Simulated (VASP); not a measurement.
Input:

```xyz
1
Lattice="-1.3614 1.3614 1.3614 1.3614 -1.3614 1.3614 1.3614 1.3614 -1.3614" Properties=species:S:1:pos:R:3 pbc="T T T"
Fe     0.0000     0.0000     0.0000
```
Starting moments (μB, in the order of the record's atoms Fe): 2.2.

These are PBE GGA, VASP's PBE PAW potentials (set 64) (plane waves; VASP) values and carry that method's errors. Numerical set-up: 500 eV cut-off, 19×19×19 Γ-centred mesh, first-order Methfessel-Paxton smearing of 0.10 eV, potentials Fe.

The ions, cell shape and volume at an external pressure of 30.0 GPa are relaxed. Predict the relaxed structure.

```xyz
1
Lattice="-1.3603 1.3603 1.3603 1.3603 -1.3603 1.3603 1.3603 1.3603 -1.3603" Properties=species:S:1:pos:R:3 pbc="T T T"
Fe     0.0000     0.0000     0.0000
```
Space group Im-3m (229), at a tolerance of 0.03 Å. The cell ends with 1.97 μB, on the sites 1.95 μB.

How do energy and volume change from the first to the last step?

The energy (σ→0) changes by +4.3 meV/atom and the volume by -0.2 %, in 3 ionic steps.

The compound is Fe in the bcc structure. This run relaxes it, ferromagnetic, under an external pressure of 30 GPa, where iron's stable phase is hcp rather than bcc. Symmetry was kept, so distortions that lower it aren't found.
